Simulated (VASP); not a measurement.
Output of a VASP run:

**OUTCAR**
```
 ion  position               nearest neighbor table
   1  0.000  0.000  0.969-   3 2.45   3 2.45   3 2.45   2 2.67   2 2.67   2 2.67
   2  0.333  0.667  0.220-   1 2.67   1 2.67   1 2.67
   3  0.667  0.333  0.780-   1 2.45   1 2.45   1 2.45
  LATTYP: Found a hexagonal cell.
 ALAT       =     3.6484800488
 C/A-ratio  =     1.7971988786
 Subroutine PRICEL returns:
 Original cell was already a primitive cell.
 Subroutine GETGRP returns: Found  6 space group operations
The static configuration has the point symmetry C_3v.
The dynamic configuration has the point symmetry C_3v.
 Subroutine INISYM returns: Found  6 space group operations
 Subroutine IBZKPT returns following result:
 Found     24 irreducible k-points:

 Following reciprocal coordinates:
            Coordinates               Weight
  0.000000  0.000000  0.000000      1.000000
  0.166667 -0.000000  0.000000      6.000000
  0.333333 -0.000000  0.000000      6.000000
  0.500000  0.000000  0.000000      3.000000
  0.166667  0.166667  0.000000      6.000000
  0.333333  0.166667  0.000000     12.000000
  0.333333  0.333333  0.000000      2.000000
  0.000000  0.000000  0.250000      2.000000
  0.166667 -0.000000  0.250000      6.000000
 -0.000000  0.166667  0.250000      6.000000
  0.333333 -0.000000  0.250000      6.000000
 -0.000000  0.333333  0.250000      6.000000
  0.500000  0.000000  0.250000      6.000000
  0.166667  0.166667  0.250000     12.000000
  0.333333  0.166667  0.250000     12.000000
 -0.166667  0.500000  0.250000     12.000000
  0.333333  0.333333  0.250000      4.000000
  0.000000  0.000000  0.500000      1.000000
  0.166667 -0.000000  0.500000      6.000000
  0.333333 -0.000000  0.500000      6.000000
  0.500000  0.000000  0.500000      3.000000
  0.166667  0.166667  0.500000      6.000000
  0.333333  0.166667  0.500000     12.000000
  0.333333  0.333333  0.500000      2.000000
   k-points           NKPTS =     24   k-points in BZ     NKDIM =     24   number of bands    NBANDS=     15
   number of dos      NEDOS =    301   number of ions     NIONS =      3
   total plane-waves  NPLWV =  37632
   dimension x,y,z NGX =    28 NGY =   28 NGZ =   48
   dimension x,y,z NGXF=    56 NGYF=   56 NGZF=   96
   ions per type =               1   2
   PREC   = accura    normal or accurate (medium, high low for compatibility)
   ISTART =      0    job   : 0-new  1-cont  2-samecut
   ICHARG =      2    charge: 1-file 2-atom 10-const
   ISPIN  =      1    spin polarized calculation?
   LNONCOLLINEAR =      F non collinear calculations
   LSORBIT =      F    spin-orbit coupling
   INIWAV =      1    electr: 0-lowe 1-rand  2-diag
   ENCUT  =  480.0 eV  35.28 Ry    5.94 a.u.   6.52  6.52 11.71*2*pi/ulx,y,z
   NELM   =    100;   NELMIN=  2; NELMDL= -5     # of ELM steps
   EDIFF  = 0.1E-06   stopping-criterion for ELM
   LREAL  =      F    real-space projection
   NLSPLINE    = F    spline interpolate recip. space projectors
   LMAXMIX     =    6 max onsite mixed and CHGCAR
   VOSKOWN=      0    Vosko Wilk Nusair interpolation
   EDIFFG = 0.1E-05   stopping-criterion for IOM
   NSW    =      0    number of steps for IOM
   NBLOCK =      1;   KBLOCK =      1    inner block; outer block
   IBRION =     -1    ionic relax: 0-MD 1-quasi-New 2-CG
   NFREE  =      0    steps in history (QN), initial steepest desc. (CG)
   ISIF   =      2    stress and relaxation
   ISYM   =      2    0-nonsym 1-usesym 2-fastsym
   TEIN   =    0.0    initial temperature
   TEBEG  =    0.0;   TEEND  =   0.0 temperature during run
   SMASS  =  -3.00    Nose mass-parameter (am)
   PSTRESS=    0.0 pullay stress
   NELECT =      22.0000    total number of electrons
   EFERMI =   0.00;   METHOD = LEGACY
   ISMEAR =     0;   SIGMA  =   0.05  broadening in eV -4-tet -1-fermi 0-gaus
   IALGO  =     38    algorithm
   LDIAG  =      T    sub-space diagonalisation (order eigenvalues)
   IMIX   =      4    mixing-type and parameters
     AMIX     =   0.40;   BMIX     =  1.00
...
```

File OSZICAR:
```
       N       E                     dE             d eps       ncg     rms          rms(c)
DAV:   1     0.910536022679E+02    0.91054E+02   -0.10411E+04   720   0.120E+03
DAV:   2    -0.188537896523E+02   -0.10991E+03   -0.10727E+03   952   0.242E+02
DAV:   3    -0.244312327861E+02   -0.55774E+01   -0.55661E+01   951   0.517E+01
DAV:   4    -0.245113140589E+02   -0.80081E-01   -0.80053E-01  1016   0.697E+00
DAV:   5    -0.245132412471E+02   -0.19272E-02   -0.19271E-02  1007   0.996E-01    0.493E+01
DAV:   6    -0.227115327201E+02    0.18017E+01   -0.65580E+00   888   0.123E+01    0.368E+01
DAV:   7    -0.226549000326E+02    0.56633E-01   -0.16458E+00   986   0.812E+00    0.342E+00
DAV:   8    -0.226095236032E+02    0.45376E-01   -0.24769E-01   909   0.313E+00    0.171E+00
DAV:   9    -0.226064061482E+02    0.31175E-02   -0.27218E-02  1045   0.108E+00    0.725E-01
DAV:  10    -0.226065438533E+02   -0.13771E-03   -0.29306E-03  1007   0.328E-01    0.311E-01
DAV:  11    -0.226066390065E+02   -0.95153E-04   -0.33054E-04   965   0.115E-01    0.187E-01
DAV:  12    -0.226066449648E+02   -0.59583E-05   -0.49481E-05  1007   0.406E-02    0.743E-02
DAV:  13    -0.226066499757E+02   -0.50109E-05   -0.11968E-05   930   0.224E-02    0.335E-02
DAV:  14    -0.226066510012E+02   -0.10255E-05   -0.28310E-06  1049   0.119E-02    0.518E-03
DAV:  15    -0.226066511820E+02   -0.18078E-06   -0.26102E-07   912   0.380E-03    0.360E-03
DAV:  16    -0.226066512225E+02   -0.40553E-07   -0.41658E-08   857   0.132E-03
   1 F= -.22606651E+02 E0= -.22606651E+02  d E =-.933922E-11
```

**OUTCAR**
```
------------------------ aborting loop because EDIFF is reached ----------------------------------------
  FORCE on cell =-STRESS in cart. coord.  units (eV):
  Direction    XX          YY          ZZ          XY          YZ          ZX
  --------------------------------------------------------------------------------------
  Total        0.8545134      0.8545133     -0.4358377      0.0000000      0.0000000     -0.0000000
  in kB       18.1120150     18.1120125     -9.2378865      0.0000000      0.0000000     -0.0000000
  external PRESSURE =       8.9953804 kB  Pullay stress =       0.0000000 kB
  volume of cell :       75.59
      direct lattice vectors                 reciprocal lattice vectors
     1.824240119 -3.159676353  0.000000000     0.274086725 -0.158244055  0.000000000
     1.824240119  3.159676353  0.000000000     0.274086725  0.158244055  0.000000000
     0.000000000  0.000000000  6.557044252     0.000000000  0.000000000  0.152507740
 POSITION                                       TOTAL-FORCE (eV/Angst)
 -----------------------------------------------------------------------------------
      0.00000      0.00000      6.35704        -0.000000      0.000000      3.116910
      1.82424      1.05323      1.44212         0.000000      0.000000     -1.483623
      1.82424     -1.05323      5.11493        -0.000000     -0.000000     -1.633287
 -----------------------------------------------------------------------------------
    total drift:                               -0.000000     -0.000069     -0.000156
  FREE ENERGIE OF THE ION-ELECTRON SYSTEM (eV)
  ---------------------------------------------------
  free  energy   TOTEN  =       -22.6066512225 eV

  energy  without entropy=      -22.6066512225  energy(sigma->0) =      -22.60665122
```
(Selected blocks of OUTCAR.)

POSCAR:
```
HfS2
1
    1.8242401190    -3.1596763528     0.0000000000
    1.8242401190     3.1596763528     0.0000000000
    0.0000000000     0.0000000000     6.5570442523
Hf S
1 2
Direct
  0.0000000000   0.0000000000  -0.0305015480
  0.3333330000   0.6666670000   0.2199338795
  0.6666670000   0.3333330000   0.7800661205
```

Write an INCAR and KPOINTS that could have produced this output.

Several could match; the one computed here: the input of the run itself, PBE GGA, plane waves, VASP's PBE PAW potentials (set 64).

### KPOINTS
```
Automatic mesh
0
Gamma
6 6 4
0 0 0
```

INCAR:
```
! general
SYSTEM  = HfS2
PREC    = Accurate
ENCUT   = 480   ! plane-wave cut-off (eV)
LREAL   = .FALSE.   ! projection in real space or not
LASPH   = .TRUE.   ! aspherical one-centre terms

! electronic loop
EDIFF   = 1E-7   ! SCF stop (eV)
NELM    = 100
ALGO    = Normal
LMAXMIX = 6   ! l cut-off of mixed one-centre charges

! smearing
ISMEAR  = 0   ! Gaussian
SIGMA   = 0.05   ! width (eV)

! functional
GGA     = PE

! ions
ISIF    = 2

! output
LWAVE   = .FALSE.
LCHARG  = .FALSE.
```

POTCAR, in this order: Hf_pv S (PBE.64 set). Program: vasp_std.

Without a dispersion term in the relaxation, distances and binding between the weakly bound layers, chains or molecules are unreliable, and so is what depends on them.

The compound is HfS2 in the 1T layered structure. This cell was strained or had an atom moved on purpose.
